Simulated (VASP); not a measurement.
# Rb3TeF (antiperovskite type (invented)) (Pm-3m) in VASP: further runs

Rb3TeF (antiperovskite type (invented)) is run at these levels: PBEsol; tasks: single point.

All numbers are computed with VASP 6.6.1; they aren't measurements. Logs are shortened: lines on timing, memory, paths and dates and some standing lists are left out, and cuts for length are marked.

### Step 1. The cell of the first run

The structure is cubic, space group Pm-3m (No. 221). The conventional cell has a = 6.803 Å, b = 6.803 Å, c = 6.803 Å, α = 90.00°, β = 90.00°, γ = 90.00°. Within 4.5 Å of Te (site symmetry m-3m) lie 6 Rb at 3.40 Å. Rb (site symmetry 4/mmm) has 2 Te at 3.40 Å within 4.5 Å.

### Step 2. Single point, PBEsol

The input, INCAR:

```
SYSTEM = Rb3TeF
PREC     = Accurate       ! precision mode
ENCUT    = 520            ! plane-wave cutoff, eV
EDIFF    = 1E-6           ! SCF threshold, eV
ISMEAR   = 0              ! smearing method
SIGMA    = 0.01           ! smearing width, eV
LREAL    = .False.        ! projectors in reciprocal space
LASPH    = .True.         ! aspherical terms in the spheres
NELM     = 80             ! most SCF steps
ALGO     = Normal         ! electronic algorithm
ISIF     = 2              ! what is computed and relaxed
LWAVE    = .False.        ! write WAVECAR
LCHARG   = .False.        ! write CHGCAR
GGA      = PS             ! functional
NBANDS   = 28             ! bands
```

The input, KPOINTS:

```
Automatic mesh
0
Gamma
  4 4 4
  0 0 0
```

The input, POSCAR:

```
Rb3TeF
1.0
    6.8025882654      0.0000000000      0.0000000000
    0.0000000000      6.8025882654      0.0000000000
    0.0000000000      0.0000000000      6.8025882654
F Te Rb
1 1 3
Direct
    0.0000000000      0.0000000000      0.0000000000
    0.5000000000      0.5000000000      0.5000000000
    0.5000000000      0.5000000000      0.0000000000
    0.5000000000      0.0000000000      0.5000000000
    0.0000000000      0.5000000000      0.5000000000
```

Potentials or basis: VASP PAW PBE potentials, release 64 (F, Te, Rb_sv).

Command:

```bash
$ cat potpaw_PBE.64/F/POTCAR potpaw_PBE.64/Te/POTCAR potpaw_PBE.64/Rb_sv/POTCAR > POTCAR
$ mpirun -np 1 vasp_std > vasp.out
```

OUTCAR:

```text
SYSTEM = Rb3TeF
   PREC = Accurate
   ENCUT = 520
   EDIFF = 1E-6
   ISMEAR = 0
   LREAL = .False.
   LASPH = .True.
   NELM = 80
   ISIF = 2
   GGA = PS

 ion  position               nearest neighbor table
   1  0.000  0.000  0.000-
   2  0.500  0.500  0.500-   3 3.40   4 3.40   5 3.40   3 3.40   4 3.40   5 3.40
   3  0.500  0.500  0.000-   2 3.40   2 3.40   5 4.81   4 4.81   4 4.81   5 4.81   4 4.81   4 4.81
                             5 4.81   5 4.81
   4  0.500  0.000  0.500-   2 3.40   2 3.40   5 4.81   3 4.81   3 4.81   3 4.81   5 4.81   3 4.81
                             5 4.81   5 4.81
   5  0.000  0.500  0.500-   2 3.40   2 3.40   4 4.81   3 4.81   4 4.81   3 4.81   3 4.81   4 4.81
                             3 4.81   4 4.81

  LATTYP: Found a simple cubic cell.
 ALAT       =     6.8025882654

  Lattice vectors:

 A1 = (   6.8025882654,   0.0000000000,   0.0000000000)
 A2 = (   0.0000000000,   6.8025882654,   0.0000000000)
 A3 = (   0.0000000000,   0.0000000000,   6.8025882654)

Analysis of symmetry for initial positions (statically):
=====================================================================
 Subroutine PRICEL returns:
 Original cell was already a primitive cell.

 Routine SETGRP: Setting up the symmetry group for a
 simple cubic supercell.

 Subroutine GETGRP returns: Found 48 space group operations
 (whereof 48 operations were pure point group operations)
 out of a pool of 48 trial point group operations.

The static configuration has the point symmetry O_h .

Analysis of symmetry for dynamics (positions and initial velocities):
=====================================================================
 Subroutine PRICEL returns:
 Original cell was already a primitive cell.

 Routine SETGRP: Setting up the symmetry group for a
 simple cubic supercell.

 Subroutine GETGRP returns: Found 48 space group operations
 (whereof 48 operations were pure point group operations)
 out of a pool of 48 trial point group operations.

The dynamic configuration has the point symmetry O_h .

 Subroutine INISYM returns: Found 48 space group operations
 (whereof 48 operations are pure point group operations),
 and found     1 'primitive' translations

----------------------------------------------------------------------------------------

                                     Primitive cell

  volume of cell :     314.7912

  direct lattice vectors                    reciprocal lattice vectors
     6.802588265  0.000000000  0.000000000     0.147002870  0.000000000  0.000000000
     0.000000000  6.802588265  0.000000000     0.000000000  0.147002870  0.000000000
     0.000000000  0.000000000  6.802588265     0.000000000  0.000000000  0.147002870

  length of vectors
     6.802588265  6.802588265  6.802588265     0.147002870  0.147002870  0.147002870

  position of ions in fractional coordinates (direct lattice)
     0.000000000  0.000000000  0.000000000
     0.500000000  0.500000000  0.500000000
     0.500000000  0.500000000  0.000000000
     0.500000000  0.000000000  0.500000000
     0.000000000  0.500000000  0.500000000

  ion indices of the primitive-cell ions
   primitive index   ion index
                 1           1
                 2           2
                 3           3
                 4           4
                 5           5

----------------------------------------------------------------------------------------

 KPOINTS: Automatic mesh

Automatic generation of k-mesh.
 Grid dimensions read from file:
 generate k-points for:    4    4    4

 Generating k-lattice:

  Cartesian coordinates                     Fractional coordinates (reciprocal lattice)
     0.036750718  0.000000000  0.000000000     0.250000000  0.000000000  0.000000000
     0.000000000  0.036750718  0.000000000     0.000000000  0.250000000  0.000000000
     0.000000000  0.000000000  0.036750718     0.000000000  0.000000000  0.250000000

  Length of vectors
     0.036750718  0.036750718  0.036750718

  Shift w.r.t. Gamma in fractional coordinates (k-lattice)
     0.000000000  0.000000000  0.000000000

 Subroutine IBZKPT returns following result:
 ===========================================

 Found     10 irreducible k-points:

 Following reciprocal coordinates:
            Coordinates               Weight
  0.000000  0.000000  0.000000      1.000000
  0.250000  0.000000  0.000000      6.000000
  0.500000  0.000000  0.000000      3.000000
  0.250000  0.250000  0.000000     12.000000
  0.500000  0.250000  0.000000     12.000000
  0.500000  0.500000  0.000000      3.000000
  0.250000  0.250000  0.250000      8.000000
  0.500000  0.250000  0.250000     12.000000
  0.500000  0.500000  0.250000      6.000000
  0.500000  0.500000  0.500000      1.000000
   k-points           NKPTS =     10   k-points in BZ     NKDIM =     10   number of bands    NBANDS=     28
   number of dos      NEDOS =    301   number of ions     NIONS =      5
   total plane-waves  NPLWV = 157464
   dimension x,y,z NGX =    54 NGY =   54 NGZ =   54
   dimension x,y,z NGXF=   108 NGYF=  108 NGZF=  108
   ions per type =               1   1   3
   NGX,Y,Z   is equivalent  to a cutoff of  13.20, 13.20, 13.20 a.u.
   NGXF,Y,Z  is equivalent  to a cutoff of  26.39, 26.39, 26.39 a.u.
 SYSTEM =  Rb3TeF
   PREC   = accura    normal or accurate (medium, high low for compatibility)
   ISTART =      0    job   : 0-new  1-cont  2-samecut
   ICHARG =      2    charge: 1-file 2-atom 10-const
   ISPIN  =      1    spin polarized calculation?
   LNONCOLLINEAR =      F non collinear calculations
   LSORBIT =      F    spin-orbit coupling
   LASPH  =      T    aspherical Exc in radial PAW
   ENCUT  =  520.0 eV  38.22 Ry    6.18 a.u.  12.65 12.65 12.65*2*pi/ulx,y,z
   NELM   =     80;   NELMIN=  2; NELMDL= -5     # of ELM steps
   EDIFF  = 0.1E-05   stopping-criterion for ELM
   LREAL  =      F    real-space projection
   EDIFFG = 0.1E-04   stopping-criterion for IOM
   NSW    =      0    number of steps for IOM
   IBRION =     -1    ionic relax: 0-MD 1-quasi-New 2-CG
   NFREE  =      0    steps in history (QN), initial steepest desc. (CG)
   ISIF   =      2    stress and relaxation
   ISYM   =      2    0-nonsym 1-usesym 2-fastsym
   POTIM  = 0.5000    time-step for ionic-motion
   TEBEG  =    0.0;   TEEND  =   0.0 temperature during run
   PSTRESS=    0.0 pullay stress
   NELECT =      40.0000    total number of electrons
   NUPDOWN=      -1.0000    fix difference up-down
   EMIN   =  10.00;   EMAX   =-10.00  energy-range for DOS
   EFERMI =   0.00;   METHOD = LEGACY
   ISMEAR =     0;   SIGMA  =   0.01  broadening in eV -4-tet -1-fermi 0-gaus
   EFERMI_NEDOS =   21; number of points for ismear=-14 and -15
   IALGO  =     38    algorithm
   IMIX   =      4    mixing-type and parameters
     AMIX     =   0.40;   BMIX     =  1.00
     AMIX_MAG =   1.60;   BMIX_MAG =  1.00
  volume/ion in A,a.u.               =      62.96       424.86
  Fermi-wavevector in a.u.,A,eV,Ry     =   0.823039  1.555319  9.216504  0.677394
  Thomas-Fermi vector in A             =   1.934480
   LORBIT       =      0    0 simple, 1 ext, 2 COOP (PROOUT), +10 PAW based schemes
   GGA     = PS    functional components
   LHFCALC =     F    Hartree Fock is set to
   AEXX    =    0.0000 exact exchange contribution
   IVDW    =     0    specifies the selected vdW correction
   LEPSILON=     F    determine dielectric tensor
   LRPA    =     F    only Hartree local field effects (RPA)
 non-spin polarized calculation
 Gauss-broadening in eV      SIGMA  =   0.01
  energy-cutoff  :      520.00
  volume of cell :      314.79
 maximum number of plane-waves:      8496
 NGX is ok and might be reduce to    54
   NGX = 25   NGY = 25   NGZ = 25

 number of electron      40.0000014 magnetization

 Free energy of the ion-electron system (eV)
  ---------------------------------------------------
  ext. energy  EPLUGINS =         0.00000000
  ---------------------------------------------------
  free energy    TOTEN  =       -14.10496407 eV

  energy without entropy =      -14.10496407  energy(sigma->0) =      -14.10496407

 E-fermi :  -1.3239     XC(G=0):  -5.3559

 val. band max:       -1.4536665299   @ k =   0.0000   0.0000   0.0000
 cond. band min:       0.3255097649   @ k =   0.0000   0.0000   0.0000
 fundamental gap:      1.7791762948
 Fermi energy:        -1.3238511432

 k-point     1 :       0.0000    0.0000    0.0000
  band No.  band energies     occupation
      1     -28.3499      2.00000
      2     -28.3409      2.00000
      3     -28.3409      2.00000
      4     -19.7277      2.00000
      5     -12.5479      2.00000
      6     -12.5479      2.00000
[... 20 lines left out ...]
     27       4.5408      0.00000
     28       4.5408      0.00000

 k-point     2 :       0.2500    0.0000    0.0000
  band No.  band energies     occupation
      1     -28.3487      2.00000
      2     -28.3421      2.00000
      3     -28.3409      2.00000
      4     -19.7279      2.00000
      5     -12.5446      2.00000
      6     -12.5398      2.00000
[... 20 lines left out ...]
     27       3.9734      0.00000
     28       4.6120      0.00000

 k-point     3 :       0.5000    0.0000    0.0000
  band No.  band energies     occupation
      1     -28.3469      2.00000
      2     -28.3439      2.00000
      3     -28.3409      2.00000
      4     -19.7279      2.00000
      5     -12.5284      2.00000
      6     -12.5284      2.00000
[... 20 lines left out ...]
     27       3.6524      0.00000
     28       3.9358      0.00000

 k-point     4 :       0.2500    0.2500    0.0000
  band No.  band energies     occupation
      1     -28.3477      2.00000
      2     -28.3424      2.00000
      3     -28.3416      2.00000
      4     -19.7280      2.00000
      5     -12.5785      2.00000
      6     -12.5320      2.00000
[... 20 lines left out ...]
     27       3.8530      0.00000
     28       4.1908      0.00000

 k-point     5 :       0.5000    0.2500    0.0000
  band No.  band energies     occupation
      1     -28.3460      2.00000
      2     -28.3439      2.00000
      3     -28.3418      2.00000
      4     -19.7279      2.00000
      5     -12.6166      2.00000
      6     -12.5439      2.00000
[... 20 lines left out ...]
     27       3.5817      0.00000
     28       3.9753      0.00000

 k-point     6 :       0.5000    0.5000    0.0000
  band No.  band energies     occupation
      1     -28.3439      2.00000
      2     -28.3439      2.00000
      3     -28.3439      2.00000
      4     -19.7279      2.00000
      5     -12.6774      2.00000
      6     -12.5554      2.00000
[... 20 lines left out ...]
     27       3.7798      0.00000
     28       3.9863      0.00000

 k-point     7 :       0.2500    0.2500    0.2500
  band No.  band energies     occupation
      1     -28.3469      2.00000
      2     -28.3424      2.00000
      3     -28.3424      2.00000
      4     -19.7279      2.00000
      5     -12.6422      2.00000
      6     -12.5347      2.00000
[... 20 lines left out ...]
     27       3.9061      0.00000
     28       4.1308      0.00000

 k-point     8 :       0.5000    0.2500    0.2500
  band No.  band energies     occupation
      1     -28.3454      2.00000
      2     -28.3439      2.00000
      3     -28.3424      2.00000
      4     -19.7280      2.00000
      5     -12.6958      2.00000
      6     -12.5455      2.00000
[... 20 lines left out ...]
     27       3.7132      0.00000
     28       3.7592      0.00000

 k-point     9 :       0.5000    0.5000    0.2500
  band No.  band energies     occupation
      1     -28.3439      2.00000
      2     -28.3439      2.00000
      3     -28.3439      2.00000
      4     -19.7278      2.00000
      5     -12.7555      2.00000
      6     -12.5554      2.00000
[... 20 lines left out ...]
     27       3.3055      0.00000
     28       4.0585      0.00000

 k-point    10 :       0.5000    0.5000    0.5000
  band No.  band energies     occupation
      1     -28.3439      2.00000
      2     -28.3439      2.00000
      3     -28.3439      2.00000
      4     -19.7279      2.00000
      5     -12.8160      2.00000
      6     -12.5554      2.00000
[... 20 lines left out ...]
     27       3.0130      0.00000
     28       4.2497      0.00000

------------------------ aborting loop because EDIFF is reached ----------------------------------------

  FORCE on cell =-STRESS in cart. coord.  units (eV):
  Direction    XX          YY          ZZ          XY          YZ          ZX
  --------------------------------------------------------------------------------------
  -------------------------------------------------------------------------------------
  Total       -0.0024102     -0.0024102     -0.0024102     -0.0000000     -0.0000000      0.0000000
  in kB       -0.0122673     -0.0122673     -0.0122673     -0.0000000     -0.0000000      0.0000000
  external PRESSURE =      -0.0122673 kB  Pullay stress =       0.0000000 kB

 VOLUME and BASIS-vectors are now :
 -----------------------------------------------------------------------------
  energy-cutoff  :      520.00
  volume of cell :      314.79
      direct lattice vectors                 reciprocal lattice vectors
     6.802588265  0.000000000  0.000000000     0.147002870  0.000000000  0.000000000
     0.000000000  6.802588265  0.000000000     0.000000000  0.147002870  0.000000000
     0.000000000  0.000000000  6.802588265     0.000000000  0.000000000  0.147002870

 POSITION                                       TOTAL-FORCE (eV/Angst)
 -----------------------------------------------------------------------------------
      0.00000      0.00000      0.00000         0.000000      0.000000      0.000000
      3.40129      3.40129      3.40129         0.000000      0.000000      0.000000
      3.40129      3.40129      0.00000         0.000000      0.000000      0.000000
      3.40129      0.00000      3.40129         0.000000      0.000000      0.000000
      0.00000      3.40129      3.40129         0.000000      0.000000      0.000000
 -----------------------------------------------------------------------------------
    total drift:                                0.000000      0.000000      0.000000

  FREE ENERGIE OF THE ION-ELECTRON SYSTEM (eV)
  ---------------------------------------------------
  free  energy   TOTEN  =       -14.1049640744 eV

  energy  without entropy=      -14.1049640744  energy(sigma->0) =      -14.10496407
```

It took 87 s on 1 thread of Intel Xeon 6975P-C (Granite Rapids), shared host; peak memory 0.41 GiB.

What came out:

```yaml
Free_energy: -14.1050 eV
Pressure: 0.0 GPa
Band_gap_on_the_k_mesh: 1.78 eV
```

Caveat: the PAW data sets were made with another functional, which shifts forces and pressure a little; spin-orbit coupling is left out, which moves the levels of the heavy elements.

(Continued in part 2 of 2.)
